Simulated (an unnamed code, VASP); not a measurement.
# SiTe2: VASP beside the unnamed code

One calculation is typed for both programs; each brings its own data sets. How far apart do they land? The cell is taken from a series of runs on this material, whose earlier steps may have relaxed, scaled, displaced or heated it; both programs get it as it stands.

Calculated with the unnamed code; plane waves, with VASP 6.6.1 beside it; PBEsol.

## (1) Starting point

The cell holds 3 atoms: 1 Si and 2 Te. Its edges and angles: a = 3.740 Å, b = 3.796 Å, c = 30.424 Å, α = 90.0°, β = 90.0°, γ = 119.5°. Vacuum lies along c.

Structure file:

```cif
data_structure
_symmetry_space_group_name_H-M 'P 1'
_symmetry_Int_Tables_number 1
_cell_length_a 3.7396
_cell_length_b 3.7958
_cell_length_c 30.4240
_cell_angle_alpha 90.000
_cell_angle_beta 90.000
_cell_angle_gamma 119.511
_cell_volume 375.84
loop_
_atom_site_label
_atom_site_type_symbol
_atom_site_fract_x
_atom_site_fract_y
_atom_site_fract_z
_atom_site_occupancy
Si1 Si 0.00000 0.00000 0.32869 1
Te2 Te 0.33210 0.66421 0.38151 1
Te3 Te 0.66790 0.33579 0.27587 1
```

## (2) the unnamed code: zone-centre phonons, PBEsol

The unnamed code runs on its PAW soft_1 files.

Second derivatives magnify differences that forces hide, and they need a tight electronic threshold.

Contents of input.yaml:

```yaml
crystal:
  lattice:
    - [3.7396058904, 0.0, 0.0]
    - [-1.8698029452, 3.3033655753, 0.0]
    - [0.0, 0.0, 30.424]
  atoms:
    - { symbol: Si, position: [0.0, 0.0, 0.328687878] }
    - { symbol: Te, position: [0.332102723, 0.6642054461, 0.3815069891] }
    - { symbol: Te, position: [0.667897277, 0.3357945539, 0.2758687669] }
  periodic: [true, true, false]
kpoints:
  mp_grid: { grid: [15, 15, 1] }
hamiltonian:
  xc: pbesol
  pseudopotentials: { kind: paw, paw: { folder: soft_1 }, xc_functional: pbe }
scf:
  occupations: { method: methfessel_paxton, width: 0.2 }
output:
  eigenvalues: true
phonons:
  method: dfpt
```

Command:

```console
$ dft run input.yaml --threads 8 --pin off --max-ram 16384MiB --backend cpu --events-out ev --progress --plain --runs-dir out
```

Numbers of over 12 decimals in the logs are rounded to 6 here.

Output:

```text
Warning: crystal.symmetry: narrowed to the stabiliser of the run's FFT grids — unitary ops 4 → 2. A phonons.method: dfpt run fills in the rows of the dynamical matrix that it does not solve by its symmetry operations, which is exact only for operations that map its FFT grids onto themselves: filled in by any other, the frequencies could depend on the order in which like atoms are typed, or, by more than the grids' own error, on where the crystal sits among the grids' points. Excluded: 2 operations. The run can therefore solve more perturbations, solve them on more k-points, or both, and cost more. [rest of the remark cut]
Engine: dft, aarch64-unknown-linux-gnu
Pseudopotentials: kind: paw
Pseudopotential: Si, paw, valence charge 4, recommended cutoff 420 eV (normal), soft_1/Si.paw
Pseudopotential: Te, paw, valence charge 16, recommended cutoff 420 eV (normal), soft_1/Te.paw
Functional definition: PBEsol
  exchange = pbesol_x
  correlation = pbesol_c
Crystal: 3 atoms, lattice volume = 375.836 Å³
Basis set: ecut = 420 eV, 7373 PW (Γ), exchange–correlation on 54×54×432 points (8 copies of the dense FFT grid, shifted against one another)
Bands: 22, of which v1, the nominal top of the filled ones, is band 18 counted from 1 (17 counted from 0)
Symmetry: 4 space group operations
k-points: 64 of 225 (irreducible under 2 space group operations, time reversal used)
Non-local potential: Si, projectors of the file, l = 0: 2, l = 1: 2, l = 2: 1
Non-local potential: Te, projectors of the file, l = 0: 2, l = 1: 2, l = 2: 2, l = 3: 1
PAW form: soft (Blöchl's): semilocal exchange-correlation on the pseudo side does not see the compensation charge
PAW frozen core: Si, regenerated for the run's functional, and the local potential with it (the file was generated under x = pbe(κ = 0.804, μ = 0.219515), c = pbe(β = 0.066725))
PAW frozen core: Te, regenerated for the run's functional, and the local potential with it (the file was generated under x = pbe(κ = 0.804, μ = 0.219515), c = pbe(β = 0.066725))
PAW one-centre angular grid: Si, 110 points (default); XC on 64 Gauss nodes
PAW one-centre angular grid: Te, 590 points (default); XC on 64 Gauss nodes
Initial density: superposition of atomic densities (neutral atoms: chi_scale 0, normalization atom)
Initial wavefunctions: pseudopotential atomic-orbital guess
Functional: x = pbesol(κ = 0.804, μ = 0.123457), c = pbesol(β = 0.046)
iter 1 solved again at ethr=1.46e-3 eV; its pass at ethr=3.10e-3 eV (dr2=5.27e-1 eV) is discarded
SCF iter   1: F=—  HF=-14424.669696 eV  |F-HF|=—  |Δ(HF+E_count)|=         —  Δρ=9.67e-3  dr2=5.37e-1  ethr=1.46e-3  ⟨swp⟩=1.6  Hψ=14013  notcnv=0
preconditioner: auto → LDOS  [metal: Δε(μ)=0.054 eV  Ē_g=8.521 eV  σ=0.200 eV  W_gap=0.23  n_scr=16 (ndim 8)  ℏωp=7.7 eV  f_vac=0.747  D(μ)=1.41/eV (n_scr^D=6)  β→1.0]
SCF iter   2: F=—  HF=-14424.593897 eV  |F-HF|=—  |Δ(HF+E_count)|=   7.58e-2  S|Δr|=    0.00e0  Δρ=3.58e-3  dr2=1.78e-1  ethr=1.46e-3  ⟨swp⟩=4.8  Hψ=3774  notcnv=0
SCF iter   3: F=—  HF=-14424.564556 eV  |F-HF|=—  |Δ(HF+E_count)|=   2.93e-2  S|Δr|=    0.00e0  Δρ=1.66e-3  dr2=2.39e-2  ethr=4.95e-4  ⟨swp⟩=3.7  Hψ=3991  notcnv=0
SCF iter   4: F=—  HF=-14424.559222 eV  |F-HF|=—  |Δ(HF+E_count)|=   5.33e-3  S|Δr|=    0.00e0  Δρ=2.68e-4  dr2=7.79e-4  ethr=6.65e-5  ⟨swp⟩=3.7  Hψ=3085  notcnv=0
SCF iter   5: F=—  HF=-14424.559105 eV  |F-HF|=—  |Δ(HF+E_count)|=   1.17e-4  S|Δr|=    0.00e0  Δρ=6.85e-5  dr2=3.18e-5  ethr=2.16e-6  ⟨swp⟩=3.8  Hψ=3163  notcnv=0
SCF iter   6: F=—  HF=-14424.559100 eV  |F-HF|=—  |Δ(HF+E_count)|=   4.85e-6  S|Δr|=    0.00e0  Δρ=1.22e-5  dr2=5.24e-7  ethr=8.84e-8  ⟨swp⟩=3.9  Hψ=3626  notcnv=0
SCF iter   7: F=—  HF=-14424.559143 eV  |F-HF|=—  |Δ(HF+E_count)|=   4.31e-5  S|Δr|=    0.00e0  Δρ=3.04e-6  dr2=3.50e-8  ethr=1.46e-9  ⟨swp⟩=3.1  Hψ=2937  notcnv=0
SCF iter   8: F=—  HF=-14424.559143 eV  |F-HF|=—  |Δ(HF+E_count)|=   4.95e-8  S|Δr|=    0.00e0  Δρ=7.49e-7  dr2=2.37e-9  ethr=9.73e-11  ⟨swp⟩=3.1  Hψ=3193  notcnv=0
SCF iter   9: F=—  HF=-14424.559143 eV  |F-HF|=—  |Δ(HF+E_count)|=   9.17e-9  S|Δr|=    0.00e0  Δρ=2.10e-7  dr2=1.57e-10  ethr=6.59e-12  ⟨swp⟩=3.4  Hψ=3321  notcnv=0
SCF iter  10: F=-14424.559143 eV  HF=-14424.559143 eV  |F-HF|=5.38e-10  |Δ(HF+E_count)|=   1.68e-9  S|Δr|=    0.00e0  Δρ=4.82e-8  dr2=9.29e-12  ethr=1.00e-12  ⟨swp⟩=13.2  Hψ=12690  notcnv=0
SCF 1 converged in 10 iterations: F = -14424.559143 eV  dr2 = 9.29e-12
  greatest PAW one-centre occupation: 0.998 electrons in one spin orbital (limit 2), on the Te atom at site 2 (counted from 0), in its partial waves of l = 2
DFPT response loops at Γ: preconditioner auto → none (partly filled bands, converged f_vac=0.752); β = 0.50; Broyden in place of MSR1
SCF converged after 10 iterations
Stability not checked: this state was not tested for a lower state beside it, because cold or Methfessel-Paxton smearing, or corrected tetrahedra, fill the levels in a way that the test cannot read (fill_not_monotonic; see scf.lower_state_search)
Free energy (F): -14424.559143 eV
Harris-Foulkes:  -14424.559143 eV  (|F-HF|=5.38e-10)
Internal energy: -14424.559790 eV  (E = F + TS)
E sigma→0 (E₀):  -14424.559305 eV
Entropy (-TS):   0.000647 eV (0.216 meV/atom)
Fermi energy:    -4.953873 eV
--- Per-component energies (eV) ---
  E_band       = -992.011819
  E_kinetic    = 386.574900
  E_local      = -57997.470642  (includes V_loc(G=0)·N_el)
  E_nonlocal   = 157.913714
  E_hartree    = 28753.173787
  E_xc         = -299.099289
  E_vxc        = -251.776050  (∫ρ·V_xc dr)
  E_paw        = -9684.334894  (= ΣΔE_a)
  E_vpaw       = -793.601406  (= ΣTr[D̂ρ^β])
  E_aug_tail   = 0.000213  (compensation charges beyond the density's cutoff)
  E_ewald      = 24257.901238
  E_core_change = 0.781183  (= ΣΔE_core)
  E_smearing   = 0.000647  (= −TS)
  E_closure    = 0.000000  (closes the sum)
  Σ components = -14424.559143   (vs F -14424.559143, Δ=0.00e0)
--- Band table (eV; the first three rows and the last of 64) ---
  k-point 0: bands = [... 14 lower, -5.5882, -5.4201, -4.9959, -4.8478, -3.5538, -1.9437 (-1.9437°), -1.6203, -1.5612]
  k-point 1: bands = [... 14 lower, -6.2774, -5.6816, -5.2494, -4.7076, -3.1395, -1.8497 (-1.8497°), -1.4977, -1.4931]
  k-point 2: bands = [... 14 lower, -6.6921, -6.1276, -5.9741, -4.6174, -2.9399, -1.8569, -1.2698, -0.7705]
  k-point 63: bands = [... 14 lower, -8.8345, -7.9185, -6.9223, -5.7589, -3.7902, -1.8726, -0.5311, 0.0440]
  ° read free of the cell's end (the report's vacuum.weakly_bound_levels)
--- Phonons (Γ-DFPT): 9 representative perturbations + reference, on 64 of 225 k-points (Σ response iterations 33) ---
  ASR residual: 3.589e-5 → 0.000e0 eV/Å²; symmetrization residual: 1.040e-5 eV/Å²
  The last average, over the group as it would stand without the narrowing to the FFT grids, took up to 1.690e-6 eV/Å² of the zone centre's force constants
  ASR residual per site (eV/Å²): 3.59e-5 1.66e-5 1.80e-5
  Γ frequencies (cm⁻¹): 0.00 0.00 0.00 79.56 82.52 146.24 199.52 207.74 305.66
  non-analytic LO–TO correction: not included (Born effective charges unavailable; polar crystals: no LO–TO splitting at Γ)
```

Run time: 66 s. Hardware: 8 threads of Arm Neoverse V2, shared host; peak memory 2.1 GiB.

[end of part 1 of 2]

[Lines on the potential files, build, host, timing and source positions are cut from VASP's logs without a mark.]

[Logs are printed without paths, hosts, clocks, repeated set-up lines and the standing remarks that a program may print on its own settings, such as how far it seeks lower states.]

[Hosts, paths, dates, database ids (printed as entryN), source tags and the programs' standing remarks are cut or masked in the printed files.]

[VASP runs that did not converge can be left out without a line of their own.]
